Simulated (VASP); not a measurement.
Energy against volume of TlCl (CsCl type). Level of theory: PBE0 hybrid, VASP's PBE PAW potentials (set 64) (plane waves; VASP 6.6.1). Numerical set-up: 520 eV cut-off, 6×6×6 Γ-centred mesh, Gaussian smearing of 0.050 eV, potentials Tl_d Cl.

| V (Å³/atom) | E (eV/atom) |
|---|---|
| 27.770 | -3.90385 |
| 28.657 | -3.90840 |
| 29.543 | -3.90857 |
| 30.429 | -3.90512 |

Task: Fit these four points and predict the energy of the run at 26.884 Å³/atom.

Result: A cubic in V^(−2/3), the third-order Birch-Murnaghan form, passes through the four points with V0 = 29.13 Å³/atom and B0 = 23 GPa, and gives -3.8940 eV/atom there. The run gave -3.8940 eV/atom, +0.0 meV/atom from the fit; all five points give B0 = 23 GPa.

The compound is TlCl in the CsCl type structure. It was relaxed first. The cell's shape comes from a PBE relaxation.
